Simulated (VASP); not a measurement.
# CdHgBr3 (Pm-3m) in VASP: further runs

One crystal, CdHgBr3, is run at these levels: PBE; tasks: relaxation of cell and atoms, single point.

All numbers are computed with VASP 6.6.1; they aren't measurements. Logs are shortened: lines on timing, memory, paths and dates and some standing lists are left out, and cuts for length are marked.

## 1. The cell of the first run

Symmetry: Pm-3m, No. 221, cubic system. The conventional cell has a = 4.995 Å, b = 4.995 Å, c = 4.995 Å, α = 90.00°, β = 90.00°, γ = 90.00°. Cd (site symmetry m-3m) is surrounded by 12 Br at 3.53 Å. Hg (site symmetry m-3m) has 6 Br at 2.50 Å as nearest neighbours. Br (site symmetry 4/mmm) is surrounded by 2 Hg at 2.50 Å.

The cell was built by a generator and needn't be a form met in nature.

## 2. Relaxation of cell and atoms, PBE (species swapped into the PrAlO3 type (Pm-3m, No. 221))

File INCAR:

```
SYSTEM = CdHgBr3
  PREC = Accurate
  ENCUT = 600
  EDIFF = 1E-7
  ISMEAR = 0
  SIGMA = 0.1
  LREAL = .FALSE.
  LASPH = .TRUE.
  NELM = 80
  ALGO = Normal
  ISIF = 3
  LWAVE = .FALSE.
  LCHARG = .FALSE.
  GGA = PE
  IBRION = 2
  NSW = 90
  EDIFFG = -0.04
```

File KPOINTS:

```
regular mesh
0
G
  4 4 4
  0 0 0
```

File POSCAR:

```
CdHgBr3
1.0
    4.9950531700      0.0000000000      0.0000000000
    0.0000000000      4.9950531700      0.0000000000
    0.0000000000      0.0000000000      4.9950531700
Cd Hg Br
1 1 3
Direct
    0.5000000000      0.5000000000      0.5000000000
    0.0000000000      0.0000000000      0.0000000000
    0.5000000000      0.0000000000      0.0000000000
    0.0000000000      0.0000000000      0.5000000000
    0.0000000000      0.5000000000      0.0000000000
```

Potentials or basis: VASP PAW PBE potentials, release 64 (Cd, Hg, Br).

The run is started by

```bash
> cat potpaw_PBE.64/Cd/POTCAR potpaw_PBE.64/Hg/POTCAR potpaw_PBE.64/Br/POTCAR > POTCAR
> mpirun -np 1 vasp_std > vasp.out
```

OUTCAR:

```text
SYSTEM = CdHgBr3
   PREC = Accurate
   ENCUT = 600
   EDIFF = 1E-7
   ISMEAR = 0
   LREAL = .FALSE.
   LASPH = .TRUE.
   NELM = 80
   ISIF = 3
   GGA = PE
   IBRION = 2
   NSW = 90
   EDIFFG = -0.04

 ion  position               nearest neighbor table
   1  0.500  0.500  0.500-
   2  0.000  0.000  0.000-   3 2.50   4 2.50   5 2.50   4 2.50   5 2.50   3 2.50
   3  0.500  0.000  0.000-   2 2.50   2 2.50
   4  0.000  0.000  0.500-   2 2.50   2 2.50
   5  0.000  0.500  0.000-   2 2.50   2 2.50

  LATTYP: Found a simple cubic cell.
 ALAT       =     4.9950531700

  Lattice vectors:

 A1 = (   4.9950531700,   0.0000000000,   0.0000000000)
 A2 = (   0.0000000000,   4.9950531700,   0.0000000000)
 A3 = (   0.0000000000,   0.0000000000,   4.9950531700)

Analysis of symmetry for initial positions (statically):
=====================================================================
 Subroutine PRICEL returns:
 Original cell was already a primitive cell.

 Routine SETGRP: Setting up the symmetry group for a
 simple cubic supercell.

 Subroutine GETGRP returns: Found 48 space group operations
 (whereof 48 operations were pure point group operations)
 out of a pool of 48 trial point group operations.

The static configuration has the point symmetry O_h .

Analysis of symmetry for dynamics (positions and initial velocities):
=====================================================================
 Subroutine PRICEL returns:
 Original cell was already a primitive cell.

 Routine SETGRP: Setting up the symmetry group for a
 simple cubic supercell.

 Subroutine GETGRP returns: Found 48 space group operations
 (whereof 48 operations were pure point group operations)
 out of a pool of 48 trial point group operations.

The dynamic configuration has the point symmetry O_h .

 Subroutine INISYM returns: Found 48 space group operations
 (whereof 48 operations are pure point group operations),
 and found     1 'primitive' translations

----------------------------------------------------------------------------------------

                                     Primitive cell

  volume of cell :     124.6294

  direct lattice vectors                    reciprocal lattice vectors
     4.995053170  0.000000000  0.000000000     0.200198069  0.000000000  0.000000000
     0.000000000  4.995053170  0.000000000     0.000000000  0.200198069  0.000000000
     0.000000000  0.000000000  4.995053170     0.000000000  0.000000000  0.200198069

  length of vectors
     4.995053170  4.995053170  4.995053170     0.200198069  0.200198069  0.200198069

  position of ions in fractional coordinates (direct lattice)
     0.500000000  0.500000000  0.500000000
     0.000000000  0.000000000  0.000000000
     0.500000000  0.000000000  0.000000000
     0.000000000  0.000000000  0.500000000
     0.000000000  0.500000000  0.000000000

  ion indices of the primitive-cell ions
   primitive index   ion index
                 1           1
                 2           2
                 3           3
                 4           4
                 5           5

----------------------------------------------------------------------------------------

 KPOINTS: regular mesh

Automatic generation of k-mesh.
 Grid dimensions read from file:
 generate k-points for:    4    4    4

 Generating k-lattice:

  Cartesian coordinates                     Fractional coordinates (reciprocal lattice)
     0.050049517  0.000000000  0.000000000     0.250000000  0.000000000  0.000000000
     0.000000000  0.050049517  0.000000000     0.000000000  0.250000000  0.000000000
     0.000000000  0.000000000  0.050049517     0.000000000  0.000000000  0.250000000

  Length of vectors
     0.050049517  0.050049517  0.050049517

  Shift w.r.t. Gamma in fractional coordinates (k-lattice)
     0.000000000  0.000000000  0.000000000

 Subroutine IBZKPT returns following result:
 ===========================================

 Found     10 irreducible k-points:

 Following reciprocal coordinates:
            Coordinates               Weight
  0.000000  0.000000  0.000000      1.000000
  0.250000  0.000000  0.000000      6.000000
  0.500000  0.000000  0.000000      3.000000
  0.250000  0.250000  0.000000     12.000000
  0.500000  0.250000  0.000000     12.000000
  0.500000  0.500000  0.000000      3.000000
  0.250000  0.250000  0.250000      8.000000
  0.500000  0.250000  0.250000     12.000000
  0.500000  0.500000  0.250000      6.000000
  0.500000  0.500000  0.500000      1.000000
   k-points           NKPTS =     10   k-points in BZ     NKDIM =     10   number of bands    NBANDS=     27
   number of dos      NEDOS =    301   number of ions     NIONS =      5
   total plane-waves  NPLWV =  64000
   dimension x,y,z NGX =    40 NGY =   40 NGZ =   40
   dimension x,y,z NGXF=    80 NGYF=   80 NGZF=   80
   ions per type =               1   1   3
   NGX,Y,Z   is equivalent  to a cutoff of  13.31, 13.31, 13.31 a.u.
   NGXF,Y,Z  is equivalent  to a cutoff of  26.63, 26.63, 26.63 a.u.
 SYSTEM =  CdHgBr3
   PREC   = accura    normal or accurate (medium, high low for compatibility)
   ISTART =      0    job   : 0-new  1-cont  2-samecut
   ICHARG =      2    charge: 1-file 2-atom 10-const
   ISPIN  =      1    spin polarized calculation?
   LNONCOLLINEAR =      F non collinear calculations
   LSORBIT =      F    spin-orbit coupling
   LASPH  =      T    aspherical Exc in radial PAW
   ENCUT  =  600.0 eV  44.10 Ry    6.64 a.u.   9.98  9.98  9.98*2*pi/ulx,y,z
   NELM   =     80;   NELMIN=  2; NELMDL= -5     # of ELM steps
   EDIFF  = 0.1E-06   stopping-criterion for ELM
   LREAL  =      F    real-space projection
   EDIFFG = -.4E-01   stopping-criterion for IOM
   NSW    =     90    number of steps for IOM
   IBRION =      2    ionic relax: 0-MD 1-quasi-New 2-CG
   NFREE  =      1    steps in history (QN), initial steepest desc. (CG)
   ISIF   =      3    stress and relaxation
   ISYM   =      2    0-nonsym 1-usesym 2-fastsym
   POTIM  = 0.5000    time-step for ionic-motion
   TEBEG  =    0.0;   TEEND  =   0.0 temperature during run
   PSTRESS=    0.0 pullay stress
   NELECT =      45.0000    total number of electrons
   NUPDOWN=      -1.0000    fix difference up-down
   EMIN   =  10.00;   EMAX   =-10.00  energy-range for DOS
   EFERMI =   0.00;   METHOD = LEGACY
   ISMEAR =     0;   SIGMA  =   0.10  broadening in eV -4-tet -1-fermi 0-gaus
   EFERMI_NEDOS =   21; number of points for ismear=-14 and -15
   IALGO  =     38    algorithm
   IMIX   =      4    mixing-type and parameters
     AMIX     =   0.40;   BMIX     =  1.00
     AMIX_MAG =   1.60;   BMIX_MAG =  1.00
  volume/ion in A,a.u.               =      24.93       168.21
  Fermi-wavevector in a.u.,A,eV,Ry     =   1.165750  2.202949 18.489962  1.358974
  Thomas-Fermi vector in A             =   2.302272
   LORBIT       =      0    0 simple, 1 ext, 2 COOP (PROOUT), +10 PAW based schemes
   GGA     = PE    functional components
   LHFCALC =     F    Hartree Fock is set to
   AEXX    =    0.0000 exact exchange contribution
   IVDW    =     0    specifies the selected vdW correction
   LEPSILON=     F    determine dielectric tensor
   LRPA    =     F    only Hartree local field effects (RPA)
 conjugate gradient relaxation of ions
 non-spin polarized calculation
 Gauss-broadening in eV      SIGMA  =   0.10
  energy-cutoff  :      600.00
  volume of cell :      124.63
 maximum number of plane-waves:      4224
 NGX is ok and might be reduce to    40
   NGX = 19   NGY = 19   NGZ = 19

--------------------------------------- Ionic step        1  -------------------------------------------

 number of electron      45.0000000 magnetization

 Free energy of the ion-electron system (eV)
  ---------------------------------------------------
  ext. energy  EPLUGINS =         0.00000000
  ---------------------------------------------------
  free energy    TOTEN  =        -4.82562770 eV

  energy without entropy =       -4.81342117  energy(sigma->0) =       -4.81952444

 E-fermi :   2.6406     XC(G=0):  -9.6382

 val. band max:        2.5955386528   @ k =   0.2500   0.2500   0.2500
 cond. band min:       2.9788661994   @ k =   0.5000   0.5000   0.0000
 fundamental gap:      0.3833275467
 Fermi energy:         2.6405817451

 k-point     1 :       0.0000    0.0000    0.0000
  band No.  band energies     occupation
      1     -13.8312      2.00000
      2     -12.7656      2.00000
      3     -12.7656      2.00000
      4      -5.0556      2.00000
      5      -5.0556      2.00000
      6      -5.0556      2.00000
[... 19 lines left out ...]
     26       8.4945      0.00000
     27       9.0585      0.00000
[... 368 lines left out ...]
 POSITION                                       TOTAL-FORCE (eV/Angst)
 -----------------------------------------------------------------------------------
      2.76482      2.76482      2.76482         0.000000      0.000000      0.000000
      0.00000      0.00000      0.00000        -0.000000     -0.000000      0.000000
      2.76482      0.00000      0.00000        -0.000000     -0.000000      0.000000
     -0.00000     -0.00000      2.76482        -0.000000     -0.000000      0.000000
      0.00000      2.76482      0.00000        -0.000000     -0.000000      0.000000
 -----------------------------------------------------------------------------------
    total drift:                               -0.000000      0.000000     -0.000000

  FREE ENERGIE OF THE ION-ELECTRON SYSTEM (eV)
  ---------------------------------------------------
  free  energy   TOTEN  =        -6.5912077151 eV

  energy  without entropy=       -6.5581631171  energy(sigma->0) =       -6.57468542

--------------------------------------- Ionic step        4  -------------------------------------------

 number of electron      45.0000016 magnetization

 Free energy of the ion-electron system (eV)
  ---------------------------------------------------
  ext. energy  EPLUGINS =         0.00000000
  ---------------------------------------------------
  free energy    TOTEN  =        -6.59267291 eV

  energy without entropy =       -6.55975535  energy(sigma->0) =       -6.57621413

 E-fermi :  -0.2644     XC(G=0):  -8.1623

 val. band max:       -0.2703287723   @ k =   0.5000   0.2500   0.2500
 cond. band min:      -0.2598065281   @ k =   0.2500   0.2500   0.2500
 fundamental gap:      0.0105222442
 Fermi energy:        -0.2644078374

 k-point     1 :       0.0000    0.0000    0.0000
  band No.  band energies     occupation
      1     -14.5482      2.00000
      2     -14.0492      2.00000
      3     -14.0492      2.00000
      4      -7.8284      2.00000
      5      -7.8284      2.00000
      6      -7.8264      2.00000
[... 19 lines left out ...]
     26       5.5579      0.00000
     27       5.5579      0.00000
[... 281 lines left out ...]
 VOLUME and BASIS-vectors are now :
 -----------------------------------------------------------------------------
  energy-cutoff  :      600.00
  volume of cell :      171.00
      direct lattice vectors                 reciprocal lattice vectors
     5.550453310  0.000000000  0.000000000     0.180165465 -0.000000000  0.000000000
     0.000000000  5.550453310  0.000000000    -0.000000000  0.180165465  0.000000000
    -0.000000000 -0.000000000  5.550453310    -0.000000000 -0.000000000  0.180165465

 POSITION                                       TOTAL-FORCE (eV/Angst)
 -----------------------------------------------------------------------------------
      2.77523      2.77523      2.77523         0.000000      0.000000      0.000000
      0.00000      0.00000      0.00000        -0.000000     -0.000000      0.000000
      2.77523      0.00000      0.00000        -0.000000     -0.000000      0.000000
     -0.00000     -0.00000      2.77523        -0.000000     -0.000000      0.000000
      0.00000      2.77523      0.00000        -0.000000     -0.000000      0.000000
 -----------------------------------------------------------------------------------
    total drift:                               -0.000000      0.000000     -0.000000

  FREE ENERGIE OF THE ION-ELECTRON SYSTEM (eV)
  ---------------------------------------------------
  free  energy   TOTEN  =        -6.5926729123 eV

  energy  without entropy=       -6.5597553496  energy(sigma->0) =       -6.57621413

 reached required accuracy - stopping structural energy minimisation
```

It took 3.2 min on 1 thread of Intel Xeon Platinum 8488C (Sapphire Rapids), shared host; peak memory 0.27 GiB.

What came out:

| Quantity | Value |
| --- | --- |
| Free energy | -6.5927 eV |
| Relaxed volume | 34.20 Å³/atom |
| Relaxed cell | a = 5.550 Å, b = 5.550 Å, c = 5.550 Å, α = 90.00°, β = 90.00°, γ = 90.00° |
| Space group after relaxing (to 0.05 Å) | Pm-3m (No. 221) |
| Energy gained by relaxing | 353.4 meV/atom |
| Ionic steps | 4 |
| Pressure after relaxing | 0.0 GPa |
| Band gap on the k mesh | none (metal or under the smearing width) |

Step by step:
```tsv
step	energy change (eV)	largest force (eV/Å)	pressure (GPa)	volume (Å³)
1	0.0000	0.0000	16.93	124.63
2	-1.7434	0.0000	-0.96	178.44
3	-1.7656	0.0000	0.27	169.08
4	-1.7670	0.0000	-0.02	171.00
```

Final structure:
```
CELL_PARAMETERS angstrom
5.55045 0.00000 0.00000
0.00000 5.55045 0.00000
0.00000 0.00000 5.55045
ATOMIC_POSITIONS crystal
Cd 0.50000 0.50000 0.50000
Hg 0.00000 0.00000 0.00000
Br 0.50000 0.00000 0.00000
Br 0.00000 0.00000 0.50000
Br 0.00000 0.50000 0.00000
```

Caveat: the volume moved by over 15 % at a fixed basis, so the end points are rough; an odd number of electrons without spin polarisation forces a metal; a magnetic or distorted state may lie lower. Spin-orbit coupling is left out, which matters for the levels of Hg.

## 3. Single point, PBE (species swapped into the PrAlO3 type (Pm-3m, No. 221))

File INCAR:

```
ALGO = Fast ; EDIFF = 1E-7
ENCUT = 520 ; GGA = PE
ISIF = 2 ; ISMEAR = 0
LASPH = True ; LCHARG = False
LREAL = False ; LWAVE = False
NBANDS = 30 ; NELM = 100
PREC = Accurate ; SIGMA = 0.1
```

File KPOINTS:

```
k-points
0
Gamma
  4 4 4
```

POSCAR is that of step 2.

Potentials or basis: VASP PAW PBE potentials, release 64 (Cd, Hg, Br).

The run is started by

```bash
> cat potpaw_PBE.64/Cd/POTCAR potpaw_PBE.64/Hg/POTCAR potpaw_PBE.64/Br/POTCAR > POTCAR
> mpirun -np 1 vasp_std > vasp.out
```

Wall time 55 s (1 thread of Intel Xeon Platinum 8488C (Sapphire Rapids), shared host); peak memory 0.25 GiB.

The run converged. Its results:

| Item | Value |
| --- | --- |
| Free energy | -4.8256 eV |
| Pressure | 16.9 GPa |
| Band gap on the k mesh | none (metal or under the smearing width) |

Levels at points of the mesh, in eV from the Fermi level:
```tsv
k point	band 18	band 19	band 20	band 21	band 22	band 23	band 24	band 25	band 26	band 27
(0.00, 0.00, 0.00)	-2.54	-2.54	-2.33	-2.33	-2.33	-1.92	-1.01	5.85	5.85	6.42
(0.50, 0.00, 0.00)	-2.76	-2.63	-2.63	-2.29	-2.29	0.48	2.72	3.72	5.03	5.03
(0.50, 0.50, 0.00)	-3.42	-2.44	-2.44	-1.42	0.34	0.41	3.78	4.71	4.71	5.50
(0.50, 0.50, 0.50)	-1.43	-1.43	-1.43	-1.33	0.36	0.36	4.53	4.53	4.53	6.24
```

Caveat: so large a pressure means that the cell lies far from this level's equilibrium, or that cutoff or potentials fall short; an odd number of electrons without spin polarisation forces a metal; a magnetic or distorted state may lie lower.
